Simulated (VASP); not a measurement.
These are PBE GGA, VASP's PBE PAW potentials (set 64) (plane waves; VASP) values and carry that method's errors.

A VASP calculation is set up with these files.

INCAR:
```
SYSTEM = SSi215
PREC = Normal
ENCUT = 400
EDIFF = 1E-6
NELM = 100
ALGO = Fast
LREAL = Auto
LASPH = .TRUE.
ISMEAR = 0
SIGMA = 0.05
GGA = PE
LWAVE = .FALSE.
LCHARG = .FALSE.
NELMIN = 4
ISYM = 0
NELECT = 865.0
ISPIN = 2
NUPDOWN = 1
MAGMOM = 216*0.0046
LORBIT = 11
LHYPERFINE = .TRUE.
```

### POSCAR
```
SSi215
1
   16.4056120506     0.0000000000     0.0000000000
    0.0000000000    16.4056120506     0.0000000000
    0.0000000000     0.0000000000    16.4056120506
Si S
215 1
Direct
  0.6667138338   0.9999819507   0.9999640293
  0.7500406814   0.0833218279   0.0833166932
  0.8333734420   0.1666694541   0.9999893174
  0.9166694244   0.2500535387   0.0833189560
  0.8333753188   0.0000079372   0.1666756272
  0.9166379098   0.0833577568   0.2500645716
  0.3332945616   0.0001255002   0.0000709264
  0.4167583694   0.0834996206   0.0834920478
  0.4999562359   0.1667500992   0.9999853100
  0.5835225964   0.2498562196   0.0831607263
  0.6666405504   0.3333953732   0.0000007256
  0.7497164302   0.4165900616   0.0836145483
  0.8331364242   0.4999548974   0.0001415498
  0.9166593040   0.5832590092   0.0833068506
  0.4999519837   0.9999355041   0.1666877212
  0.5836178978   0.0830323743   0.2497334885
  0.6666570041   0.1666625447   0.1666250453
  0.7503233772   0.2497497357   0.2496497019
  0.8334217420   0.3334019760   0.1666166726
  0.9166510832   0.4166581642   0.2500011527
  0.6666708492   0.9999699416   0.3333944996
  0.7497565109   0.0835935424   0.4165722567
  0.8333650191   0.1666682710   0.3333606561
  0.9166416124   0.2499854216   0.4166529580
  0.8331806332   0.0001606822   0.4999656688
  0.9166859868   0.0833491360   0.5832552687
  0.9999871952   0.9999903331   0.9999854078
  0.0833406303   0.0833406659   0.0833447211
  0.1666579825   0.1666499378   0.9999451194
  0.2500777359   0.2500852337   0.0831804507
  0.3332993741   0.3332934397   0.9998177111
  0.4166731170   0.4166986643   0.0828646976
  0.5000869201   0.5000660055   0.9997266880
  0.5832281089   0.5832290345   0.0832408663
  0.6666469431   0.6666435739   0.9999617760
  0.7499992026   0.7500024243   0.0832704912
  0.8333716760   0.8333672335   0.9999653788
  0.9166750795   0.9166745245   0.0833381861
  0.1666513364   0.9999524554   0.1666453047
  0.2500689158   0.0831828644   0.2500945016
  0.3327683345   0.1668659370   0.1668640554
  0.4179995805   0.2496918184   0.2497481150
  0.4999910443   0.3333210632   0.1659588320
  0.5834338617   0.4153533055   0.2499186037
  0.6662893767   0.5004912297   0.1669519093
  0.7500330255   0.5831853820   0.2500797410
  0.8333493293   0.6666658781   0.1666728741
  0.9167125282   0.7500330037   0.2500662950
  0.3332865480   0.9998063415   0.3332874673
  0.4166716837   0.0828425990   0.4166907910
  0.5000461795   0.1658037355   0.3332005840
  0.5835195058   0.2497584615   0.4151368611
  0.6674730995   0.3332394313   0.3331671949
  0.7504841988   0.4166282825   0.4166219066
  0.8335174441   0.5000486185   0.3332818676
  0.9166490142   0.5833825980   0.4166669068
  0.5000734035   0.9996973778   0.5000680191
  0.5832166657   0.0832457170   0.5831984196
  0.6663066107   0.1669355496   0.5004405899
  0.7500121634   0.2500919043   0.5831698542
  0.8335108189   0.3332838365   0.5000534827
  0.9166433936   0.4166680268   0.5833678926
  0.6666442270   0.9999810924   0.6666444644
  0.7500001351   0.0832633899   0.7499948252
  0.8333354712   0.1666805620   0.6666638887
  0.9166942503   0.2500626923   0.7500485567
  0.8333720619   0.9999695241   0.8333772601
  0.9166755066   0.0833331297   0.9166769454
  0.0000649318   0.3332929548   0.0000473161
  0.0834537786   0.4167679704   0.0834583733
  0.1667141257   0.4999567785   0.9999335214
  0.2497808692   0.5836043980   0.0830691699
  0.3333917130   0.6666722442   0.9999556859
  0.4165676785   0.7497877385   0.0835585165
  0.4999636007   0.8331546545   0.0000942186
  0.5832579970   0.9166589165   0.0832977572
  0.9999303459   0.1666396947   0.1666421808
  0.0831540965   0.2500682485   0.2500877498
  0.1667946025   0.3327786158   0.1668067841
  0.2495529836   0.4181188852   0.2496549990
  0.3332365478   0.5000551679   0.1658703042
  0.4151834297   0.5836250020   0.2497692896
  0.5004712094   0.6663503249   0.1668840131
  0.5831906155   0.7500558458   0.2500804117
  0.6666786726   0.8333585511   0.1666711001
  0.7500092720   0.9167416255   0.2500720200
  0.0000218729   0.0000664616   0.3332812060
  0.0834011669   0.0834109005   0.4167985439
  0.1667510114   0.1667696421   0.3328182635
  0.2494831946   0.2495427379   0.4182230059
  0.3293091895   0.3294933056   0.3296740229
  0.5034226336   0.5037085246   0.3301352718
  0.5836858846   0.5837642365   0.4183296938
  0.6664693234   0.6664869507   0.3328795074
  0.7498950214   0.7498864687   0.4168055268
  0.8332526551   0.8332674344   0.3333301831
  0.9166582891   0.9166691348   0.4166952490
  0.1667006636   0.9999163170   0.4999740405
  0.2497400171   0.0829774318   0.5836984515
  0.3331718849   0.1657473878   0.5001320851
  0.4151941811   0.2497742694   0.5834874145
  0.5033556123   0.3299352211   0.5032816253
  0.5834867206   0.4182187646   0.5834549033
  0.6675969165   0.5001190600   0.5001191321
  0.7504022491   0.5836164779   0.5836697504
  0.8334372607   0.6666937400   0.4999791952
  0.9166800542   0.7499996872   0.5832841661
  0.3334139575   0.9999240285   0.6667338415
  0.4165750771   0.0836101557   0.7497574744
  0.5004695657   0.1669175515   0.6663121075
  0.5831789748   0.2500983747   0.7500148528
  0.6663429134   0.3328999243   0.6663433485
  0.7497971787   0.4167748269   0.7497989712
  0.8334459189   0.4999449610   0.6667376239
  0.9166977021   0.5832872516   0.7500233548
  0.4999563413   0.0001691886   0.8331781719
  0.5832485012   0.0833544354   0.9166913617
  0.6666623117   0.1666899116   0.8333398188
  0.7499882175   0.2500748402   0.9167491876
  0.8331836587   0.3333590110   0.8332447197
  0.9166526414   0.4166961823   0.9166484082
  0.9999729501   0.6667124407   0.9999678019
  0.0833131336   0.7500515995   0.0833103330
  0.1666722763   0.8333691581   0.9999925910
  0.2500496070   0.9167009817   0.0833018622
  0.9999245414   0.4999672232   0.1667080025
  0.0830003966   0.5836871440   0.2497560881
  0.1666501046   0.6667110095   0.1666290682
  0.2496607975   0.7504880159   0.2496534704
  0.3334027497   0.8334868773   0.1666049016
  0.4166650067   0.9166778927   0.2499914146
  0.9998063689   0.3332951225   0.3332970040
  0.0828495043   0.4166931678   0.4167007754
  0.1657638218   0.5001394732   0.3332381260
  0.2497588171   0.5836443220   0.4151477550
  0.3331387134   0.6676819458   0.3331031090
  0.4166325752   0.7505187931   0.4166294971
  0.5000713195   0.8335791639   0.3332571994
  0.5833924804   0.9166626889   0.4166430265
  0.9999588229   0.1667527952   0.4999844411
  0.0830166519   0.2498197841   0.5837128790
  0.1657963334   0.3333041484   0.5001691412
  0.2498965360   0.4153612599   0.5834494943
  0.3301008855   0.5036755537   0.5033715377
  0.4183261117   0.5837493200   0.5836379180
  0.5001981530   0.6677564137   0.5001759664
  0.5836958946   0.7505020116   0.5836961306
  0.6667601058   0.8335028846   0.4999563323
  0.7500460727   0.9167244606   0.5832965929
  0.9999755709   0.9999842931   0.6667123983
  0.0833143811   0.0833177280   0.7500555696
  0.1666210708   0.1666414929   0.6666922364
  0.2496678939   0.2497609855   0.7502716638
  0.3332257394   0.3332601286   0.6674242417
  0.4166389641   0.4166506425   0.7504772584
  0.5001168743   0.5001081692   0.6675526656
  0.5836478808   0.5836050883   0.7503820526
  0.6667197871   0.6667016421   0.6667265371
  0.7500490837   0.7500446233   0.7500476867
  0.8333587515   0.8333475103   0.6666558037
  0.9166504027   0.9166505872   0.7500163647
  0.1666753972   0.0000042048   0.8333888016
  0.2500706390   0.0833675938   0.9166373523
  0.3333420012   0.1666994245   0.8333420537
  0.4166464846   0.2499875943   0.9166468825
  0.5000435767   0.3332859080   0.8335064856
  0.5833727107   0.4166525709   0.9166499675
  0.6667271018   0.4999484677   0.8334418879
  0.7500216572   0.5832870236   0.9166872003
  0.8333654176   0.6666540969   0.8333677039
  0.9166513573   0.7500211500   0.9166537628
  0.0000020648   0.8333713573   0.1666693211
  0.0833130212   0.9166942254   0.2500491931
  0.9999180207   0.6667128213   0.3334121658
  0.0835577436   0.7497786630   0.4165784316
  0.1665942327   0.8334659742   0.3334111159
  0.2499808329   0.9166638237   0.4166594987
  0.9997193657   0.5000927276   0.5000898812
  0.0832559270   0.5832344626   0.5832204229
  0.1669069022   0.6663578434   0.5004678852
  0.2500859102   0.7500521957   0.5831902071
  0.3332625892   0.8335539219   0.5000740274
  0.4166545050   0.9166649479   0.5833774217
  0.9999161963   0.3334165867   0.6667266766
  0.0836142729   0.4165863543   0.7497315349
  0.1669406633   0.5005016430   0.6663147993
  0.2500848508   0.5831890511   0.7500363538
  0.3328881196   0.6664644358   0.6664545167
  0.4168009836   0.7498761936   0.7498842636
  0.4999546356   0.8334993471   0.6667571828
  0.5832943740   0.9167219625   0.7500431945
  0.9999992735   0.1666673538   0.8333891751
  0.0833486936   0.2500592216   0.9166578650
  0.1666474193   0.3333793030   0.8333787257
  0.2499992539   0.4166497700   0.9166470970
  0.3332873903   0.5000419402   0.8335074754
  0.4166633581   0.5833682860   0.9166556878
  0.4999738624   0.6666836172   0.8334316504
  0.5832830710   0.7499939123   0.9166689964
  0.6666554650   0.8333486322   0.8333635618
  0.7500184943   0.9166501357   0.9166527271
  0.0001134359   0.8331553397   0.4999707024
  0.0833082600   0.9166577219   0.5832586925
  0.9999763133   0.6666389559   0.6666424828
  0.0832664537   0.7500022512   0.7499965959
  0.1666720118   0.8333488235   0.6666750003
  0.2500594083   0.9167053426   0.7500409167
  0.0001633534   0.4999516266   0.8331378551
  0.0833155573   0.5832566878   0.9166661073
  0.1666797371   0.6666672402   0.8333522727
  0.2500636621   0.7500093350   0.9167324035
  0.3333398169   0.8332495972   0.8332847822
  0.4166814385   0.9167038160   0.9166797329
  0.9999673168   0.8333681860   0.8333780401
  0.0833350770   0.9166753511   0.9166765736
  0.4164604958   0.4167076049   0.4165403849
```

KPOINTS:
```
Automatic mesh
0
Gamma
1 1 1
0 0 0
```

POTCAR, in this order: Si S (PBE.64 set). Program: vasp_gam. Read from the step before: WAVECAR.

Question: What will the output report for the largest plane-wave count, FFT grid (NGX, NGY, NGZ)?

Answer: 
largest plane-wave count: 40135 (vasp_gam keeps only half of the plane waves, since the orbitals at Γ can be taken as real)
FFT grid (NGX, NGY, NGZ): 80 × 80 × 80

The cell is a supercell with a defect, built from Si (diamond): S_Si, charge +1.
